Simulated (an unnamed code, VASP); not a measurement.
# Cross-check of Te2Mo (monolayer MoTe2) between VASP and the unnamed code

Aim: how closely do two programs agree when they are given the same cell, functional and k mesh? Of the first pair: The structure shown is the start of the unnamed-code relaxation below; VASP solves that cell, so the two are compared at the walk's first step.

Calculated with the unnamed code; plane waves, with VASP 6.6.1 beside it; PBE and LDA.

### Step 1. The structure

The cell holds 3 atoms: 1 Mo and 2 Te. Its edges and angles: a = 3.519 Å, b = 3.519 Å, c = 20.000 Å, α = 90.0°, β = 90.0°, γ = 120.0°. Vacuum lies along c.

### Step 2. The unnamed code: relaxation, PBE

The unnamed code runs on its default PAW (the set named soft_2) files.

The two programs are compared at the cell with which this relaxation starts, whose forces are those of its first step.

Input file input.yaml:

```yaml
crystal:
  lattice:
    - [3.519, 0.0, 0.0]
    - [-1.7595, 3.0475433959, 0.0]
    - [0.0, 0.0, 20.0]
  atoms:
    - { symbol: Mo, position: [0.3333333333, 0.6666666667, 0.5] }
    - { symbol: Te, position: [0.6666666667, 0.3333333333, 0.5901] }
    - { symbol: Te, position: [0.6666666667, 0.3333333333, 0.4099] }
hamiltonian:
  xc: pbe
kpoints:
  mp_grid: { grid: [12, 12, 1] }
scf:
  occupations: { method: fermi_dirac, width: 0.02 }
  convergence: { dr2_threshold: 1.0e-09 }
relax:
  cell: { fix: [c, alpha, beta] }
  f_tol: 0.003
  max_steps: 40
```

Run with:

```console
dft run input.yaml --threads 2 --pin off --max-ram 4096MiB --backend cpu --events-out ev --progress --plain --runs-dir out
```

Numbers of over 12 decimals in the logs are rounded to 6 here.

The log of the run:

```text
Warning: relax.cell: scf.convergence.dr2_threshold = 1e-9 eV is looser than the 3e-10 eV advised for a relaxation that steers and ends on the stress (1e-10 eV for each atom of the cell: 3). What an SCF threshold leaves in a stress goes as its square root, and in the free energy as the threshold itself, and one threshold admits the most on a small cell: [figures from the program's tests cut] Set scf.convergence.dr2_threshold to 3e-10 eV or tighter. The threshold is an SCF's pass mark: one that does not reach it within its budget of iterations ends unconverged, or closes short of it on a stop that the run arms, and scf.convergence.dr2_threshold's page says what that costs each kind of run
Engine: dft, aarch64-unknown-linux-gnu
Pseudopotentials: kind: paw
Pseudopotential: Mo, paw, valence charge 14, recommended cutoff 420 eV (normal), Mo.paw
Pseudopotential: Te, paw, valence charge 16, recommended cutoff 420 eV (normal), Te.paw
Functional definition: PBE
  parameter kappa = 0.804
  parameter beta = 0.066725
  exchange = pbe_x(kappa = kappa, mu = beta*pi^2/3)
  correlation = pbe_c(beta = beta)
Crystal: 3 atoms, lattice volume = 214.486 Å³
Basis set: ecut = 420 eV, 4165 PW (Γ), exchange–correlation on 48×48×270 points (8 copies of the dense FFT grid, shifted against one another)
Bands: 28, of which v1, the nominal top of the filled ones, is band 23 counted from 1 (22 counted from 0)
Symmetry: 12 space group operations
Space group: P-6m2 (ITA 187), of the structure as read, at distance tolerance 6.0e-5 Å
k-points: 19 of 144 (time reversal used)
Non-local potential: Mo, projectors of the file, l = 0: 3, l = 1: 2, l = 2: 2, l = 3: 1
Non-local potential: Te, projectors of the file, l = 0: 2, l = 1: 2, l = 2: 2, l = 3: 2
PAW form: soft (Blöchl's): semilocal exchange-correlation on the pseudo side does not see the compensation charge
PAW one-centre angular grid: Mo, 590 points (default); XC on 64 Gauss nodes
PAW one-centre angular grid: Te, 590 points (default); XC on 64 Gauss nodes
Initial density: superposition of atomic densities (neutral atoms: chi_scale 0, normalization atom), corrected by the library's trained network
Initial wavefunctions: pseudopotential atomic-orbital guess
Functional: x = pbe(κ = 0.804, μ = 0.219515), c = pbe(β = 0.066725)
SCF iter   1: F=—  HF=-18916.710073 eV  |F-HF|=—  |Δ(HF+E_count)|=         —  Δρ=2.90e-3  dr2=6.83e-3  ethr=1.77e-3  ⟨swp⟩=10.6  Hψ=2838  notcnv=0
preconditioner: auto → Resta (q_TF=auto, 2.111 Å⁻¹)  ε∞=3.2  [insulator: Δε(μ)=1.158 eV  Ē_g=7.276 eV  σ=0.020 eV  W_gap=1.00  n_scr=30 (ndim 8)  ℏωp=10.8 eV  f_vac=0.629  D(μ)=0.00/eV (n_scr^D=0)  ε∞_Penn≈3.2  vacuum switching on, ρ_ref=3.8e-3 e/Å³]
SCF iter   2: F=—  HF=-18916.714605 eV  |F-HF|=—  |Δ(HF+E_count)|=   4.53e-3  Δρ=1.58e-3  dr2=2.82e-3  ethr=1.48e-5  ⟨swp⟩=2.2  Hψ=991  notcnv=0  defer=19
SCF iter   3: F=—  HF=-18916.716863 eV  |F-HF|=—  |Δ(HF+E_count)|=   2.26e-3  Δρ=9.39e-4  dr2=3.92e-3  ethr=6.13e-6  ⟨swp⟩=2.0  Hψ=736  notcnv=0  defer=19
SCF iter   4: F=—  HF=-18916.716957 eV  |F-HF|=—  |Δ(HF+E_count)|=   9.35e-5  Δρ=1.10e-4  dr2=2.12e-5  ethr=6.13e-6  ⟨swp⟩=2.0  Hψ=680  notcnv=0  defer=19
SCF iter   5: F=—  HF=-18916.716990 eV  |F-HF|=—  |Δ(HF+E_count)|=   3.33e-5  Δρ=4.59e-5  dr2=6.85e-6  ethr=4.61e-8  ⟨swp⟩=2.1  Hψ=950  notcnv=0  defer=19
SCF iter   6: F=—  HF=-18916.716991 eV  |F-HF|=—  |Δ(HF+E_count)|=   3.41e-7  Δρ=1.15e-5  dr2=5.20e-7  ethr=1.49e-8  ⟨swp⟩=2.0  Hψ=670  notcnv=0  defer=19
SCF iter   7: F=—  HF=-18916.717039 eV  |F-HF|=—  |Δ(HF+E_count)|=   4.89e-5  Δρ=3.55e-6  dr2=5.55e-8  ethr=1.13e-9  ⟨swp⟩=3.0  Hψ=1029  notcnv=0  defer=19
SCF iter   8: F=—  HF=-18916.717039 eV  |F-HF|=—  |Δ(HF+E_count)|=   4.38e-8  Δρ=8.84e-7  dr2=2.95e-9  ethr=1.21e-10  ⟨swp⟩=2.0  Hψ=683  notcnv=0  defer=19
SCF iter   9: F=-18916.717039 eV  HF=-18916.717039 eV  |F-HF|=8.44e-10  |Δ(HF+E_count)|=   4.13e-9  Δρ=2.02e-7  dr2=1.07e-10  ethr=2.17e-12  ⟨swp⟩=5.5  Hψ=2020  notcnv=0
SCF 1 converged in 9 iterations: F = -18916.717039 eV  dr2 = 1.07e-10
  greatest PAW one-centre occupation: 0.998 electrons in one spin orbital (limit 2), on the Mo atom at site 0 (counted from 0), in its partial waves of l = 0
relax step   1: F+E_penalty+E_count = -18916.71703948 eV  Δ(F+E_penalty+E_count) = +0.000e0 eV  max|allowed force component| = 2.664e-1 eV/Å  Δτ_max = 0.0000 Å  P = +0.776 GPa  Ω = 214.486 Å³  fix = [c, alpha, beta]  reactions: c +0.717 GPa  (9 SCF iters, accepted)
[...]
relax step   3: F+E_penalty+E_count = -18916.72855601 eV  Δ(F+E_penalty+E_count) = -1.152e-2 eV  max|allowed force component| = 1.350e-2 eV/Å  Δτ_max = 0.0091 Å  P = +0.129 GPa  Ω = 217.525 Å³  energy of the carried Pulay correction = -2.057e-4 eV  fix = [c, alpha, beta]  reactions: c +0.036 GPa  (9 SCF iters, accepted)
[...]
relax step   4: F+E_penalty+E_count = -18916.72890464 eV  Δ(F+E_penalty+E_count) = -3.486e-4 eV  max|allowed force component| = 3.908e-2 eV/Å  Δτ_max = 0.0077 Å  P = +0.017 GPa  Ω = 219.451 Å³  energy of the carried Pulay correction = -3.345e-4 eV  fix = [c, alpha, beta]  reactions: c +0.103 GPa  (8 SCF iters, accepted)
[...]
relax step   5: F+E_penalty+E_count = -18916.72916468 eV  Δ(F+E_penalty+E_count) = -2.600e-4 eV  max|allowed force component| = 6.353e-6 eV/Å  Δτ_max = 0.0045 Å  P = -0.002 GPa  Ω = 218.925 Å³  energy of the carried Pulay correction = -2.995e-4 eV  fix = [c, alpha, beta]  reactions: c +0.000 GPa  (7 SCF iters, accepted)
[...]
relax step   6: F+E_penalty+E_count = -18916.72945717 eV  Δ(F+E_penalty+E_count) = -2.925e-4 eV  max|allowed force component| = 6.721e-5 eV/Å  Δτ_max = 0.0000 Å  P = -0.003 GPa  Ω = 218.925 Å³  fix = [c, alpha, beta]  reactions: c -0.000 GPa  stress off target by 4.11e-3 GPa on what of the cell is left free  SCF on the basis re-selected at this cell (its energy is not comparable with the rows above)  (6 SCF iters)
basis re-selected at this cell: Δ(F+E_penalty+E_count) = -2.925e-4 eV, ΔP = -0.001 GPa vs the last step (what re-selecting the basis moved, of the pressure what is left beyond the Pulay correction that the steps carried, after the strain that the cell walked since its last selection, with what the two solves' SCF thresholds leave and, on support functions, any second-order correction that the steps lacked; it is no m [...]
SCF converged after 6 iterations
Free energy (F): -18916.729457 eV
Harris-Foulkes:  -18916.729457 eV  (|F-HF|=9.94e-8)
Internal energy: -18916.729457 eV  (E = F + TS)
E sigma→0 (E₀):  -18916.729457 eV
Fermi energy:    1.553420 eV
--- Per-component energies (eV) ---
  E_band       = -1089.701503
  E_kinetic    = 802.723852
  E_local      = -33750.718243  (includes V_loc(G=0)·N_el)
  E_nonlocal   = -476.426091
  E_hartree    = 16838.526019
  E_xc         = -431.951191
  E_vxc        = -437.152926  (∫ρ·V_xc dr)
  E_paw        = -12526.919499  (= ΣΔE_a)
  E_vpaw       = -905.179754  (= ΣTr[D̂ρ^β])
  E_aug_tail   = -0.000327  (compensation charges beyond the density's cutoff)
  E_ewald      = 10628.036023
  E_smearing   = -0.000000  (= −TS)
  E_closure    = 0.000000  (closes the sum)
  Σ components = -18916.729457   (vs F -18916.729457, Δ=0.00e0)
--- Forces (eV/Å), atoms counted from 1 ---
  atom   1  Mo     0.00000000     0.00000000     0.00000000
  atom   2  Te    -0.00000000    -0.00000000    -0.00006721
  atom   3  Te    -0.00000000    -0.00000000     0.00006721
  max |Σ_I F_I| component: 2.54e-17 eV/Å
--- Stress (GPa, compression-positive) ---
       -0.004109      -0.000000      -0.000000
       -0.000000      -0.004109       0.000000
       -0.000000       0.000000      -0.000299
  P = ⅓ Tr σ = -0.0028 GPa (-0.028 kbar)
--- Relaxed structure (5 steps of the walk, 4 accepted, 1 SCFs on fresh bases) ---
  F+E_penalty+E_count = -18916.72945717 eV   max|allowed force component| = 6.721e-5 eV/Å   (the final SCF, on the basis selected at the relaxed cell)
  cell:  # Å, volume = 218.9251 Å³
    - [3.555228, 0, 0.0]
    - [-1.777614, 3.078918, 0.0]
    - [0.0, 0.0, 20.0]
  atoms:
    - { symbol: Mo, position: [0.333333, 0.666667, 0.5] }
    - { symbol: Te, position: [0.666667, 0.333333, 0.590393] }
    - { symbol: Te, position: [0.666667, 0.333333, 0.409607] }
```

Elapsed: 33 s, on 2 threads of Arm Neoverse V1, shared host; peak memory 0.46 GiB.

The column dr2 measures how far the density is from self-consistency, as an energy; F and HF (Harris–Foulkes) agree once it is small.

### Step 3. VASP: single point, PBE, start cell, pair 1

The same cell, functional, mesh and smearing now go to VASP, with its own data sets.

Lines of VASP's logs that name or quote its potential files are left out.

Input file INCAR:

```
SYSTEM = Te2Mo
PREC = Accurate
ENCUT = 400
EDIFF = 1E-06
NELM = 120
ISMEAR = -1
SIGMA = 0.02
LREAL = .FALSE.
ALGO = Normal
GGA = PE
NBANDS = 19
LASPH = .TRUE.
LORBIT = 11
LWAVE = .FALSE.
LCHARG = .FALSE.
ISIF = 2
GGA_COMPAT = .FALSE.
EFERMI = MIDGAP
KPAR = 2
```

Input file POSCAR:

```
Te2Mo
1.0
    3.5190000000      0.0000000000      0.0000000000
   -1.7595000000      3.0475430000      0.0000000000
    0.0000000000      0.0000000000     20.0000000000
Mo Te
1 2
Direct
    0.3333334427      0.6666668854      0.5000000000
    0.6666667214      0.3333334427      0.5901000000
    0.6666667214      0.3333334427      0.4099000000
```

Input file KPOINTS:

```
Automatic mesh
0
Gamma
12 12 1
0 0 0
```

PAW data sets: Mo_sv and Te (PBE family, release 64).

Run with:

```console
mpirun -np 2 vasp_std
```

The log of the run:

```text
[banner, memory and clock lines left out]
running    2 mpi-ranks, on    1 nodes
 distrk:  each k-point on    1 cores,    2 groups
 distr:  one band on    1 cores,    1 groups

 POSCAR found type information on POSCAR MoTe
 POSCAR found :  2 types and       3 ions
 LDA part: xc-table for (Slater+PW92), standard interpolation
 POSCAR, INCAR and KPOINTS ok, starting setup
 FFT: planning ... GRIDC
 FFT: planning ... GRID_SOFT
 FFT: planning ... GRID
 WAVECAR not read
 entering main loop
       N       E                     dE             d eps       ncg     rms          rms(c)
DAV:   1     0.110295016677E+03    0.11030E+03   -0.11605E+04  1018   0.859E+02
DAV:   2    -0.108797646182E+02   -0.12117E+03   -0.11840E+03   982   0.191E+02
DAV:   3    -0.185123918763E+02   -0.76326E+01   -0.75796E+01   982   0.414E+01
DAV:   4    -0.186681074189E+02   -0.15572E+00   -0.15557E+00  1040   0.603E+00
DAV:   5    -0.186699322240E+02   -0.18248E-02   -0.18248E-02   995   0.692E-01    0.152E+01
DAV:   6    -0.182790263005E+02    0.39091E+00   -0.43019E+00   762   0.119E+01    0.617E+00
DAV:   7    -0.182641150858E+02    0.14911E-01   -0.43817E+00   746   0.996E+00    0.451E+00
DAV:   8    -0.180136475274E+02    0.25047E+00   -0.11934E+00   762   0.569E+00    0.140E+00
DAV:   9    -0.180156648350E+02   -0.20173E-02   -0.96418E-02   893   0.167E+00    0.788E-01
DAV:  10    -0.180101672738E+02    0.54976E-02   -0.24849E-02   824   0.930E-01    0.203E-01
DAV:  11    -0.180098789749E+02    0.28830E-03   -0.10543E-03   958   0.195E-01    0.817E-02
DAV:  12    -0.180099551358E+02   -0.76161E-04   -0.14822E-04   915   0.607E-02    0.465E-02
DAV:  13    -0.180099204160E+02    0.34720E-04   -0.50089E-04   867   0.110E-01    0.467E-02
DAV:  14    -0.180100075322E+02   -0.87116E-04   -0.22366E-05   922   0.205E-02    0.337E-02
DAV:  15    -0.180101444602E+02   -0.13693E-03   -0.47020E-05   893   0.364E-02    0.630E-03
DAV:  16    -0.180101809522E+02   -0.36492E-04   -0.44581E-06   767   0.789E-03    0.460E-03
DAV:  17    -0.180102075226E+02   -0.26570E-04   -0.29019E-06   684   0.549E-03    0.225E-03
DAV:  18    -0.180102202742E+02   -0.12752E-04   -0.88199E-07   737   0.240E-03    0.905E-04
DAV:  19    -0.180102243680E+02   -0.40938E-05   -0.73319E-07   767   0.177E-03    0.545E-04
DAV:  20    -0.180102326492E+02   -0.82812E-05   -0.18977E-07   619   0.122E-03    0.396E-04
DAV:  21    -0.180102375354E+02   -0.48862E-05   -0.25863E-07   640   0.118E-03    0.200E-04
DAV:  22    -0.180102379466E+02   -0.41125E-06   -0.73060E-09   502   0.300E-04
   1 F= -.18010238E+02 E0= -.18010238E+02  d E =-.132937E-13
```

From OUTCAR (step 3):

```text
ion  position               nearest neighbor table
   1  0.333  0.667  0.500-   2 2.72   3 2.72   2 2.72   3 2.72   2 2.72   3 2.72
   2  0.667  0.333  0.590-   1 2.72   1 2.72   1 2.72   3 3.60
   3  0.667  0.333  0.410-   1 2.72   1 2.72   1 2.72   2 3.60

  LATTYP: Found a hexagonal cell.
 ALAT       =     3.5190000000
 C/A-ratio  =     5.6834327934

 Subroutine GETGRP returns: Found 12 space group operations
 (whereof 12 operations were pure point group operations)

The static configuration has the point symmetry D_3h.

 Found     19 irreducible k-points:

   k-points           NKPTS =     19   k-points in BZ     NKDIM =     19   number of bands    NBANDS=     19

   dimension x,y,z NGX =    24 NGY =   24 NGZ =  140
   dimension x,y,z NGXF=    48 NGYF=   48 NGZF=  280

   ENCUT  =  400.0 eV  29.40 Ry    5.42 a.u.   5.74  5.74 32.61*2*pi/ulx,y,z

   NELECT =      26.0000    total number of electrons

 k-points in reciprocal lattice and weights: Automatic mesh
   0.00000000  0.00000000  0.00000000       0.007
   0.08333333 -0.00000000  0.00000000       0.042
   0.16666667  0.00000000  0.00000000       0.042
   0.25000000  0.00000000  0.00000000       0.042
   0.33333333  0.00000000  0.00000000       0.042
   0.41666667 -0.00000000  0.00000000       0.042
   0.50000000  0.00000000  0.00000000       0.021
   0.08333333  0.08333333  0.00000000       0.042
   0.16666667  0.08333333  0.00000000       0.083
[...]
0.33333333  0.25000000  0.00000000       0.083
   0.33333333  0.33333333  0.00000000       0.014

 average (electrostatic) potential at core
       1 -81.7766       2 -94.5093       3 -94.5093

 E-fermi :   0.1897

 k-point     1 :       0.0000    0.0000    0.0000
  band No.  band energies     occupation
    ...
      9      -2.0332      2.00000
     10      -2.0332      2.00000
     11      -1.2417      2.00000
     12      -1.2417      2.00000
     13      -0.8856      2.00000
     14       2.7958      0.00000
     15       2.7958      0.00000
     16       3.0889      0.00000
     17       3.0889      0.00000
     18       3.7979      0.00000
    ...

 k-point     2 :       0.0833   -0.0000    0.0000
  band No.  band energies     occupation
    ...
      9      -2.2486      2.00000
     10      -1.9520      2.00000
     11      -1.3709      2.00000
     12      -1.1542      2.00000
     13      -0.8907      2.00000
     14       2.3914      0.00000
     15       2.5131      0.00000
     16       2.8738      0.00000
     17       2.8783      0.00000
     18       3.9652      0.00000
    ...

 k-point     3 :       0.1667    0.0000    0.0000
  band No.  band energies     occupation
    ...
      9      -2.7482      2.00000
     10      -1.7219      2.00000
     11      -1.6885      2.00000
     12      -1.1927      2.00000
     13      -0.9636      2.00000
     14       1.6354      0.00000
     15       1.8657      0.00000
     16       2.3806      0.00000
     17       3.0577      0.00000
     18       4.2807      0.00000
    ...

  Total        0.9777989      0.9777986      0.9029827      0.0000000      0.0000000      0.0000000
  in kB        7.3040040      7.3040021      6.7451388      0.0000000      0.0000000      0.0000000
  external PRESSURE =       7.1177149 kB  Pullay stress =       0.0000000 kB

  energy-cutoff  :      400.00
  volume of cell :      214.49
      direct lattice vectors                 reciprocal lattice vectors
     3.519000000  0.000000000  0.000000000     0.284171640  0.164066594  0.000000000
    -1.759500000  3.047543000  0.000000000     0.000000000  0.328133188  0.000000000
     0.000000000  0.000000000 20.000000000     0.000000000  0.000000000  0.050000000

 POSITION                                       TOTAL-FORCE (eV/Angst)
 -----------------------------------------------------------------------------------
      0.00000      2.03170     10.00000         0.000000      0.000000      0.000000
      1.75950      1.01585     11.80200        -0.000000     -0.000000      0.282010
      1.75950      1.01585      8.19800        -0.000000     -0.000000     -0.282010
 -----------------------------------------------------------------------------------
    total drift:                                0.000000     -0.001494     -0.000000

  FREE ENERGIE OF THE ION-ELECTRON SYSTEM (eV)
  ---------------------------------------------------
  free  energy   TOTEN  =       -18.0102379466 eV

  energy  without entropy=      -18.0102379466  energy(sigma->0) =      -18.01023795

 total charge
# of ion       s       p       d       tot
------------------------------------------
    1        2.254   6.149   3.988  12.392
    2        1.384   1.985   0.062   3.431
    3        1.384   1.985   0.062   3.431
--------------------------------------------------
tot          5.022  10.119   4.112  19.253

[... 3 further parts left out ...]
```

### Step 4. Side by side

Known differences besides the potentials themselves: the data sets hold 46 valence electrons in the unnamed code (on its default PAW (the set named soft_2) files) and 26 in VASP; the cutoff is 420 eV in the unnamed code and 400 eV in VASP. Total energies have different zeros and are not compared.

Forces (eV/Å; atoms numbered as in POSCAR):

| atom | unnamed code x, y, z | VASP x, y, z |
| --- | --- | --- |
| Mo1 | 0.000, 0.000, 0.000 | 0.000, 0.000, 0.000 |
| Te2 | 0.000, 0.000, 0.266 | 0.000, 0.000, 0.282 |
| Te3 | 0.000, 0.000, -0.266 | 0.000, 0.000, -0.282 |

The forces differ by 7.4 meV/Å r.m.s., which is 5.5 % of the r.m.s. force of 0.133 eV/Å (both taken over all components). Where the cell holds vacuum, a pressure given here is an average over it and none of the material.

### Step 5. The unnamed code: relaxation, PBE

This run makes the geometry at which the two programs are then compared.

The structure compared here is the end of the unnamed-code relaxation.

This is the run of step 2 again, met here at its other cell.

### Step 6. VASP: single point, PBE, cell relaxed in part, pair 2

The same cell, functional, mesh and smearing now go to VASP, with its own data sets.

Edit INCAR of step 3 so:

```diff
@@ -2,3 +2,3 @@
 PREC = Accurate
-ENCUT = 400
+ENCUT = 500
 EDIFF = 1E-06
```

Input file POSCAR:

```
Te2Mo
1.0
    3.5552282707      0.0000000000      0.0000000000
   -1.7776141354      3.0789179987      0.0000000000
    0.0000000000      0.0000000000     20.0000000000
Mo Te
1 2
Direct
    0.3333333333      0.6666666667      0.5000000000
    0.6666666667      0.3333333333      0.5903928040
    0.6666666667      0.3333333333      0.4096071960
```

KPOINTS is that of step 3.

Run with:

```console
mpirun -np 2 vasp_std
```

The log of the run:

```text
[... set-up lines as in an earlier step ...]
 entering main loop
       N       E                     dE             d eps       ncg     rms          rms(c)
DAV:   1     0.122696429373E+03    0.12270E+03   -0.12669E+04  1026   0.102E+03
DAV:   2    -0.100170227064E+02   -0.13271E+03   -0.13064E+03   984   0.205E+02
DAV:   3    -0.185186462812E+02   -0.85016E+01   -0.84324E+01   968   0.445E+01
DAV:   4    -0.187042908501E+02   -0.18564E+00   -0.18540E+00  1000   0.666E+00
[...]
DAV:  20    -0.180246042955E+02   -0.98339E-05   -0.27367E-07   627   0.126E-03    0.562E-04
DAV:  21    -0.180246084546E+02   -0.41591E-05   -0.22300E-07   640   0.116E-03    0.186E-04
DAV:  22    -0.180246089601E+02   -0.50546E-06   -0.95693E-09   491   0.317E-04
   1 F= -.18024609E+02 E0= -.18024609E+02  d E =-.640293E-13
```

From OUTCAR (step 6):

```text
  Total       -0.0097033     -0.0097033      0.0382027      0.0000000     -0.0000000      0.0000000
  in kB       -0.0710124     -0.0710124      0.2795818      0.0000000     -0.0000000      0.0000000
  external PRESSURE =       0.0458523 kB  Pullay stress =       0.0000000 kB

 POSITION                                       TOTAL-FORCE (eV/Angst)
 -----------------------------------------------------------------------------------
     -0.00000      2.05261     10.00000        -0.000000     -0.000000      0.000000
      1.77761      1.02631     11.80786         0.000000      0.000000      0.012732
      1.77761      1.02631      8.19214         0.000000      0.000000     -0.012732
 -----------------------------------------------------------------------------------
    total drift:                                0.000000     -0.000000     -0.000000

  FREE ENERGIE OF THE ION-ELECTRON SYSTEM (eV)
  ---------------------------------------------------
  free  energy   TOTEN  =       -18.0246089601 eV

  energy  without entropy=      -18.0246089601  energy(sigma->0) =      -18.02460896

[... 1 part as in an earlier step ...]

[... 2 further parts left out ...]
[key lines of the parts left out:]
E-fermi :   0.0632
```

(Continued in part 2 of 2.)

[Lines on the potential files, build, host, timing and source positions are cut from VASP's logs without a mark.]

[Logs are printed without paths, hosts, clocks, repeated set-up lines and the standing remarks that a program may print on its own settings, such as how far it seeks lower states.]

[Hosts, paths, dates, database ids (printed as entryN), source tags and the programs' standing remarks are cut or masked in the printed files.]

[VASP runs that did not converge can be left out without a line of their own.]
